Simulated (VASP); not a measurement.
Calculation: PBEsol GGA, VASP's PBE PAW potentials (set 64) (plane waves; VASP).

Input for VASP

File POSCAR:
```
VAl
1
   -0.0000000000     2.8326158952     2.8326158952
    2.8326158952     0.0000000000     2.8326158952
    2.8326158952     2.8326158952     0.0000000000
V Al
1 1
Direct
  0.0000000000   1.0000000000   1.0000000000
  0.2500000000   0.2500000000   0.2500000000
```

**KPOINTS**
```
k-points along high-symmetry lines
15
Line-mode
Reciprocal
  0.000000   0.000000   0.000000 ! GAMMA
 -0.500000  -0.500000   0.000000 ! X

 -0.500000  -0.500000   0.000000 ! X
 -0.375000  -0.375000   0.250000 ! U

 -0.375000  -0.000000   0.375000 ! K
  0.000000   0.000000   0.000000 ! GAMMA

  0.000000   0.000000   0.000000 ! GAMMA
  0.000000   0.000000   0.500000 ! L

  0.000000   0.000000   0.500000 ! L
 -0.500000  -0.250000   0.250000 ! W

 -0.500000  -0.250000   0.250000 ! W
 -0.500000  -0.500000   0.000000 ! X
```

### INCAR
```
ALGO  =  Normal
EDIFF  =  1E-7
ENCUT  =  400
GGA  =  PS
ICHARG  =  11
ISMEAR  =  0
LASPH  =  .TRUE.
LCHARG  =  .FALSE.
LMAXMIX  =  4
LORBIT  =  11
LREAL  =  .FALSE.
LWAVE  =  .FALSE.
NELM  =  100
PREC  =  Accurate
SIGMA  =  0.05
SYSTEM  =  VAl
```

POTCAR, in this order: V_sv Al (PBE.64 set). Program: vasp_std. Read from the step before: CHGCAR.

Output

File OSZICAR:
```
       N       E                     dE             d eps       ncg     rms          rms(c)
DAV:   1     0.728915226488E+02    0.72892E+02   -0.75216E+03  2536   0.106E+03
DAV:   2    -0.765532807507E+01   -0.80547E+02   -0.77559E+02  2248   0.284E+02
DAV:   3    -0.961595524924E+01   -0.19606E+01   -0.18242E+01  2784   0.453E+01
DAV:   4    -0.964784731088E+01   -0.31892E-01   -0.31712E-01  2360   0.547E+00
DAV:   5    -0.964859731644E+01   -0.75001E-03   -0.74854E-03  2916   0.746E-01
DAV:   6    -0.964861686925E+01   -0.19553E-04   -0.19553E-04  2556   0.989E-02
DAV:   7    -0.964861731618E+01   -0.44693E-06   -0.44694E-06  2820   0.148E-02
DAV:   8    -0.964861732840E+01   -0.12220E-07   -0.12417E-07  1940   0.243E-03
   1 F= -.96486173E+01 E0= -.96462414E+01  d E =-.475187E-02
```

File OUTCAR:
```
 val. band max:        4.1943496700   @ k =  -0.4196  -0.4196   0.1607

 cond. band min:       4.2060917156   @ k =  -0.4286  -0.4286   0.0000



 k-point     1 :       0.0000    0.0000    0.0000
  band No.  band energies     occupation
      1     -59.7359      2.00000
      2     -33.7283      2.00000
      3     -33.7283      2.00000
      4     -33.7283      2.00000
      5      -2.7874      2.00000
      6       3.2703      2.00000
      7       3.2703      2.00000
      8       3.2703      2.00000
      9       4.4319      0.00000
     10       4.4319      0.00000
     11      11.3839      0.00000
     12      11.3840      0.00000

 k-point     2 :      -0.0357   -0.0357    0.0000
  band No.  band energies     occupation
      1     -59.7359      2.00000
      2     -33.7284      2.00000
      3     -33.7283      2.00000
      4     -33.7283      2.00000
      5      -2.7642      2.00000
      6       3.2559      2.00000
      7       3.2770      2.00000
      8       3.2770      2.00000
      9       4.4193      0.00000
     10       4.4371      0.00000
     11      11.0128      0.00000
     12      11.0139      0.00000

 k-point     3 :      -0.0714   -0.0714    0.0000
  band No.  band energies     occupation
      1     -59.7357      2.00000
      2     -33.7284      2.00000
      3     -33.7284      2.00000
      4     -33.7283      2.00000
      5      -2.6947      2.00000
      6       3.2137      2.00000
      7       3.2974      2.00000
      8       3.2974      2.00000
      9       4.3826      0.00000
     10       4.4526      0.00000
     11      10.5108      0.00000
     12      10.5108      0.00000

 k-point     4 :      -0.1071   -0.1071    0.0000
  band No.  band energies     occupation
      1     -59.7354      2.00000
      2     -33.7288      2.00000
      3     -33.7285      2.00000
      4     -33.7285      2.00000
      5      -2.5797      2.00000
      6       3.1458      2.00000
      7       3.3318      2.00000
...
```

The density is held fixed in this step, so its total energy and stress have no physical meaning. The crystal is a metal in this run: band 9 is empty at Γ but filled at other k-points. The "val. band max" and "cond. band min" lines are only the nearest levels on either side of the Fermi level among the k-points of the path, not the edges of a gap.

The structure was generated: VAl was put into the zinc blende type (F-43m), which need not be its known phase. It was relaxed first, which changed the volume by -28 %. The run is not spin-polarised, so no magnetic state was tried.
